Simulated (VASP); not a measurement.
Computed with PBE GGA, VASP's PBE PAW potentials (set 64) (plane waves; VASP).

Input for VASP

**INCAR**
```
! general
SYSTEM  = CuI
PREC    = Accurate
ENCUT   = 480   ! plane-wave cut-off (eV)
LREAL   = .FALSE.
LASPH   = .TRUE.   ! aspherical one-centre terms

! electronic loop
EDIFF   = 1E-7   ! SCF stop (eV)
NELM    = 100
ALGO    = Normal   ! blocked Davidson
LMAXMIX = 4   ! l cut-off of mixed one-centre charges

! smearing
ISMEAR  = 0   ! Gaussian
SIGMA   = 0.05   ! width (eV)

! functional
GGA     = PE   ! PBE

! ions
ISIF    = 2   ! forces and stress, cell fixed

! output
LWAVE   = .FALSE.
LCHARG  = .FALSE.
```

**POSCAR**
```
CuI
4.2927450
  0.0070708917   0.7070891698   0.7070891698
  0.7141600615   0.0000000000   0.7141600615
  0.7070891698   0.7070891698   0.0070708917
Cu I
1 1
Cartesian
  0.0000000000   0.0000000000   0.0000000000
  0.3570800308   0.3535445849   0.3570800308
```

**KPOINTS**
```
Automatic
0
G
8 8 8
```

POTCAR, in this order: Cu I (PBE.64 set). Program: vasp_std.

What VASP printed:

**OSZICAR**
```
       N       E                     dE             d eps       ncg     rms          rms(c)
DAV:   1     0.103451350729E+03    0.10345E+03   -0.76184E+03  2478   0.138E+03
DAV:   2     0.175326803013E+01   -0.10170E+03   -0.95393E+02  2505   0.257E+02
DAV:   3    -0.551499660237E+01   -0.72683E+01   -0.71590E+01  3356   0.802E+01
DAV:   4    -0.576707362964E+01   -0.25208E+00   -0.25193E+00  2991   0.134E+01
DAV:   5    -0.577505882163E+01   -0.79852E-02   -0.79849E-02  3608   0.246E+00    0.523E+00
DAV:   6    -0.569884358233E+01    0.76215E-01   -0.34586E+00  2612   0.529E+01    0.340E+00
DAV:   7    -0.555972809337E+01    0.13912E+00   -0.77987E-01  2645   0.314E+01    0.170E+00
DAV:   8    -0.556238359222E+01   -0.26555E-02   -0.48338E-02  3589   0.375E+00    0.477E-01
DAV:   9    -0.555937632010E+01    0.30073E-02   -0.15239E-02  3178   0.385E+00    0.141E-01
DAV:  10    -0.555953640031E+01   -0.16008E-03   -0.68522E-04  3046   0.261E-01    0.667E-02
DAV:  11    -0.555957965684E+01   -0.43257E-04   -0.38097E-04  3139   0.588E-01    0.289E-02
DAV:  12    -0.555957775553E+01    0.19013E-05   -0.33438E-05  3875   0.117E-01    0.247E-02
DAV:  13    -0.555957656711E+01    0.11884E-05   -0.29085E-06  3787   0.412E-02    0.111E-02
DAV:  14    -0.555957646679E+01    0.10032E-06   -0.59812E-06  3442   0.735E-02    0.301E-03
DAV:  15    -0.555957673885E+01   -0.27206E-06   -0.75156E-07  3356   0.855E-03    0.419E-03
DAV:  16    -0.555957667763E+01    0.61212E-07   -0.20071E-08  1425   0.222E-03
   1 F= -.55595767E+01 E0= -.55595767E+01  d E =-.271625E-11
```

File OUTCAR:
```
------------------------ aborting loop because EDIFF is reached ----------------------------------------
  FORCE on cell =-STRESS in cart. coord.  units (eV):
  Direction    XX          YY          ZZ          XY          YZ          ZX
  --------------------------------------------------------------------------------------
  Total        0.0570641      0.0535540      0.0570641      0.0000000      0.0000000     -0.2360013
  in kB        1.6347790      1.5342202      1.6347790      0.0000000      0.0000000     -6.7609936
  external PRESSURE =       1.6012594 kB  Pullay stress =       0.0000000 kB
  volume of cell :       55.93
      direct lattice vectors                 reciprocal lattice vectors
     0.030353535  3.035353498  3.035353498    -0.166389353  0.164725460  0.166389353
     3.065707033  0.000000000  3.065707033     0.163094514 -0.164725460  0.163094514
     3.035353498  3.035353498  0.030353535     0.166389353  0.164725460 -0.166389353
  FREE ENERGIE OF THE ION-ELECTRON SYSTEM (eV)
  ---------------------------------------------------
  free  energy   TOTEN  =        -5.5595766776 eV

  energy  without entropy=       -5.5595766776  energy(sigma->0) =       -5.55957668
```
(Selected blocks of OUTCAR.)

The compound is CuI in the zinc blende structure. This cell was strained or had an atom moved on purpose.
